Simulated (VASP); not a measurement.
Write the native input for VASP 6.6.1 that does the following.

| Property | Result |
| --- | --- |
| Task | single point |
| Functional | PBE |
| Dispersion | D3(BJ) |
| Potentials or basis | VASP PAW PBE potentials, release 64 (Zr_sv, S, Se) |
| Cutoff | 520 eV |
| k mesh | 9 × 9 × 1 |
| Occupations | gaussian, width 0.05 eV |
| Spin | no spin polarisation |
| Dipole correction | yes |
| Further INCAR settings | ALGO = Fast; EDIFF = 1e-06; NBANDS = 33 |

The structure of ZrSeS lies in POSCAR:

```
ZrSeS
1.0
    3.6033653361      0.0000000000      0.0000000000
   -1.8016826680      3.1206059202      0.0000000000
    0.0000000000      0.0000000000     24.0249964685
Zr S Se
2 2 2
Direct
    0.0000000000      0.0000000000      0.2603795967
    0.0000000000      0.3333333333      0.5145733741
    0.3333333333      0.6666666667      0.3229112641
    0.3333333333      1.0000000000      0.4520388082
    0.3333333333      0.6666666667      0.1873049183
    0.3333333333      1.0000000000      0.5876497627
```

The cell was built by a generator and needn't be a form met in nature.

These files were run (other wordings do the same):

INCAR

```
SYSTEM = ZrSeS
  PREC = Accurate
  ENCUT = 520
  EDIFF = 1E-6
  ISMEAR = 0
  SIGMA = 0.05
  LREAL = .FALSE.
  LASPH = .TRUE.
  NELM = 100
  ALGO = Fast
  ISIF = 2
  LWAVE = .FALSE.
  LCHARG = .FALSE.
  LDIPOL = .TRUE.
  IDIPOL = 3
  DIPOL = 0.5 0.5 0.387
  GGA = PE
  IVDW = 12
  NBANDS = 33
```

KPOINTS

```
Automatic mesh
0
G
  9 9 1
  0 0 0
```

Potentials or basis: VASP PAW PBE potentials, release 64 (Zr_sv, S, Se).

Run with:

```console
$ cat potpaw_PBE.64/Zr_sv/POTCAR potpaw_PBE.64/S/POTCAR potpaw_PBE.64/Se/POTCAR > POTCAR
$ mpirun -np 1 vasp_std > vasp.out
```

It gave:

```json
{
 "Largest force": "0.073 eV/Å",
 "Band gap on the k mesh": "0.65 eV, indirect (least direct gap 0.92 eV)",
 "Dispersion energy per atom": "-0.313 eV"
}
```

It took 13 min on 1 thread of Intel(R) Xeon(R) Platinum 8259CL CPU @ 2.50GHz (Skylake/Cascade Lake), with other jobs on the host, peak memory 0.5 GiB.
